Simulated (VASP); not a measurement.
VASP input:

POSCAR:
```
Te
1
    3.4271740000     0.0000000000     0.0000000000
   -1.7135870000     2.9680200000     0.0000000000
    0.0000000000     0.0000000000     5.5643390000
Te
2
Direct
  0.3333330000   0.6666670000   0.2500000000
  0.6666670000   0.3333330000   0.7500000000
```

**INCAR**
```
SYSTEM = Te
PREC = Accurate
ENCUT = 400
EDIFF = 1E-6
NELM = 100
ALGO = Normal
LREAL = .FALSE.
LASPH = .TRUE.
ISMEAR = 0
SIGMA = 0.05
LMAXMIX = 4
LWAVE = .FALSE.
LCHARG = .FALSE.
ISIF = 2
METAGGA = R2SCAN
LEPSILON = .TRUE.
```

File KPOINTS:
```
Automatic mesh
0
Gamma
7 7 4
0 0 0
```

POTCAR, in this order: Te (PBE.64 set). Program: vasp_std.

Output of the run:

**standard output**
```
 POSCAR found type information on POSCAR Te
 POSCAR found :  1 types and       2 ions
 Reading from existing POTCAR
 Reading from existing POTCAR

 -----------------------------------------------------------------------------
|                                                                             |
|               ----> ADVICE to this user running VASP <----                  |
|                                                                             |
|     You enforced a specific xc type in the INCAR file but a different       |
|     type was found in the POTCAR file.                                      |
|     I HOPE YOU KNOW WHAT YOU ARE DOING!                                     |
|                                                                             |
 -----------------------------------------------------------------------------

 LDA part: xc-table for (None), standard interpolation
 POSCAR, INCAR and KPOINTS ok, starting setup
 WAVECAR not read
 entering main loop
       N       E                     dE             d eps       ncg     rms          rms(c)
DAV:   1    -0.447176967930E+01   -0.44718E+01   -0.42656E+03   480   0.829E+02
DAV:   2    -0.500016208950E+02   -0.45530E+02   -0.44311E+02   776   0.124E+02
DAV:   3    -0.518252721543E+02   -0.18237E+01   -0.18131E+01   568   0.299E+01
DAV:   4    -0.518438187260E+02   -0.18547E-01   -0.18542E-01   536   0.367E+00
DAV:   5    -0.518440442655E+02   -0.22554E-03   -0.22553E-03   544   0.426E-01    0.709E+00
DAV:   6    -0.497555710430E+02    0.20885E+01   -0.33402E-01   490   0.552E+00    0.477E+00
DAV:   7    -0.497599796533E+02   -0.44086E-02   -0.17102E-02   548   0.105E+00    0.918E-01
DAV:   8    -0.497599137501E+02    0.65903E-04   -0.50613E-04   526   0.205E-01    0.117E-01
DAV:   9    -0.497600289846E+02   -0.11523E-03   -0.25258E-04   524   0.143E-01    0.844E-02
DAV:  10    -0.497600226302E+02    0.63545E-05   -0.94586E-06   534   0.253E-02    0.892E-03
DAV:  11    -0.497600216745E+02    0.95572E-06   -0.80648E-07   312   0.840E-03
   1 F= -.49760022E+02 E0= -.49758711E+02  d E =-.262188E-02

 -----------------------------------------------------------------------------
|                                                                             |
|     EEEEEEE  RRRRRR   RRRRRR   OOOOOOO  RRRRRR      ###     ###     ###     |
|     E        R     R  R     R  O     O  R     R     ###     ###     ###     |
|     E        R     R  R     R  O     O  R     R     ###     ###     ###     |
|     EEEEE    RRRRRR   RRRRRR   O     O  RRRRRR       #       #       #      |
|     E        R   R    R   R    O     O  R   R                               |
|     E        R    R   R    R   O     O  R    R      ###     ###     ###     |
|     EEEEEEE  R     R  R     R  OOOOOOO  R     R     ###     ###     ###     |
|                                                                             |
|     You have switched on METAGGA and linear-response routines. This         |
|     combination is currently not supported. If you have selected            |
|     LEPSILON=.TRUE., you can try using LCALCEPS=.TRUE. instead. In all      |
|     other cases, VASP will stop. SOOO sorry...                              |
|                                                                             |
|       ---->  I REFUSE TO CONTINUE WITH THIS SICK JOB ... BYE!!! <----       |
|                                                                             |
 -----------------------------------------------------------------------------
```

**Question.** Read the log: what went wrong, and how is it fixed?

**Answer.** The cause: LEPSILON was set with a meta-GGA. VASP stops with an error: You have switched on METAGGA and linear-response routines. This combination is currently not supported. If you have selected LEPSILON=.TRUE., you can try using LCALCEPS=.TRUE. instead. In all other cases, VASP will stop. SOOO sorry... ----> I REFUSE TO CONTINUE WITH THIS SICK JOB ... BYE!!! <---- In a crystal with a gap, use a GGA with LEPSILON, or finite fields (LCALCEPS) with the meta-GGA. This cell is a metal in PBE, so neither would give a meaningful static dielectric constant here: leave LEPSILON out. The plain static run on this cell (PBE GGA, plane waves, VASP's PBE PAW potentials (set 64)) converges, and its OSZICAR ends with
```
   1 F= -.54644270E+01 E0= -.54629444E+01  d E =-.296529E-02
```

The structure was generated: Te was put into the hcp type (P6_3/mmc), which need not be its known phase. The cell was not relaxed at this level.
